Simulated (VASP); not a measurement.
VASP runs on PdF2 (space group P6_3/mmc) share one base input (PBE GGA, plane waves, VASP's PBE PAW potentials (set 64)) and change the settings named in each case.

KPOINTS:
```
Automatic mesh
0
Gamma
10 10 3
0 0 0
```

POSCAR:
```
PdF2
1
    2.5063280000     0.0000000000     0.0000000000
   -1.2531650000     2.1705440000     0.0000000000
    0.0000000000     0.0000000000     9.7485950000
Pd F
2 4
Direct
  0.3333330000   0.6666670000   0.2500000000
  0.6666670000   0.3333330000   0.7500000000
  0.3333330000   0.6666670000   0.6275000000
  0.6666670000   0.3333330000   0.1275000000
  0.6666670000   0.3333330000   0.3725000000
  0.3333330000   0.6666670000   0.8725000000
```

**INCAR**
```
ALGO=Normal
EDIFF=1E-6
ENCUT=400
GGA=PE
ISIF=2
ISMEAR=-1
LASPH=.True.
LCHARG=.False.
LMAXMIX=4
LREAL=.False.
LWAVE=.False.
NELM=100
PREC=Accurate
SIGMA=0.136
SYSTEM=PdF2
```

POTCAR, in this order: Pd F (PBE.64 set). Program: vasp_std.

```tsv
change	E(σ→0) (eV/atom)	pressure (GPa)	largest force (eV/Å)	−TS (eV)
base run	-1.2566	174.22	11.272	-0.3994
GGA removed, POTCAR Pd F (LDA.64 set)	-2.4602	153.29	10.224	-0.4009
GGA_COMPAT = .FALSE., LNONCOLLINEAR = .TRUE., LSORBIT = .TRUE., MAGMOM = 0.0 0.0 0.0 0.0 0.0 0.0 0.0 0.0 0.0 0.0 0.0 0.0 0.0 0.0 0.0 0.0 0.0 0.0, program vasp_ncl	-1.2853	174.46	11.350	-0.3806
KPOINTS 5×5×1 Γ-centred mesh	-1.2674	173.94	11.191	-0.3569
```
 Energies of different potentials or functionals have different zeros.  At 400 eV the pressure can carry a Pulay error.

Left out are runs that ran out of time, are held back, or changed the cell or the kind of run, fixed moments of cells without a moment, rows past the twelfth, gaps on odd meshes, pressures of charged cells and columns that move by less than the noise.

The structure was generated: PdF2 was put into an ordered model structure, which need not be its known phase. The cell was not relaxed at this level and is strongly compressed, far from equilibrium, as the pressure near 174 GPa and the forces of about 11 eV/Å show. No magnetic state was tried: the base run has no spin polarization, and the spin–orbit run starts from zero moments.
